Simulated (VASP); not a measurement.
VASP ran on this input.

### INCAR
```
ALGO  =  Normal
EDIFF  =  1E-6
EDIFFG  =  -0.01
ENCUT  =  280
IBRION  =  2
ISIF  =  3
ISMEAR  =  0
LASPH  =  T
LCHARG  =  F
LMAXMIX  =  4
LREAL  =  F
LWAVE  =  F
NELM  =  100
NSW  =  50
PREC  =  Accurate
SIGMA  =  0.136
SYSTEM  =  FeO
```

File KPOINTS:
```
Automatic mesh
0
Gamma
4 4 4
0 0 0
```

### POSCAR
```
FeO
1
    4.2936280000     2.1468140000     2.1468140000
    2.1468140000     4.2936280000     2.1468140000
    2.1468140000     2.1468140000     4.2936280000
Fe O
2 2
Direct
  0.0000000000   0.0000000000   0.0000000000
  0.5000000000   0.5000000000   0.5000000000
  0.2500000000   0.2500000000   0.2500000000
  0.7500000000   0.7500000000   0.7500000000
```

POTCAR, in this order: Fe O (LDA.64 set). Program: vasp_std.

Translate this LDA calculation to the unnamed code.

One equivalent input (not run):
Unnamed-code input:
```yaml
crystal:
  lattice:
    - [4.2936280, 2.1468140, 2.1468140]
    - [2.1468140, 4.2936280, 2.1468140]
    - [2.1468140, 2.1468140, 4.2936280]
  atoms:
    - { symbol: Fe, position: [0.0000000, 0.0000000, 0.0000000] }
    - { symbol: Fe, position: [0.5000000, 0.5000000, 0.5000000] }
    - { symbol: O, position: [0.2500000, 0.2500000, 0.2500000] }
    - { symbol: O, position: [0.7500000, 0.7500000, 0.7500000] }
kpoints:
  mp_grid: { grid: [4, 4, 4] }
hamiltonian:
  xc: lda
  pseudopotentials: { kind: paw }
scf:
  occupations: { method: gaussian, width: 0.136 }
  max_iter: 100
relax:
  max_steps: 50
  f_tol: 0.01
  cell: {}
output: { forces: true, stress: true, eigenvalues: true }
```
Limits of the translation: each code has its own PAW files, so the cut-off isn't converted (ENCUT is set for VASP's; basis.ecutwfc is left out, and the unnamed code then takes the one that its files recommend); the unnamed code stops its SCF on the density residual and VASP on the energy change (EDIFF); the unnamed code's lda is the Perdew-Wang form, while the LDA potentials of VASP carry Perdew-Zunger's.

The structure is a typed FeO crystal. This run relaxes it. Symmetry was kept, so distortions that lower it aren't found. The k-mesh is coarse (spacing up to 0.71 per Å, 2π included), so the numbers may not be converged in it. The run is one of a series of settings (EDIFFG = -0.01, ENCUT = 280, GGA removed, IBRION = 2, ISIF = 3, ISPIN removed, LDAU removed, LDAUJ removed, LDAUL removed, LDAUTYPE removed, LDAUU removed, the spin start removed, NSW = 50, SIGMA = 0.136, KPOINTS 4×4×4 Γ-centred mesh, POTCAR Fe O (LDA.64 set) against the base run), some of them coarse on purpose.
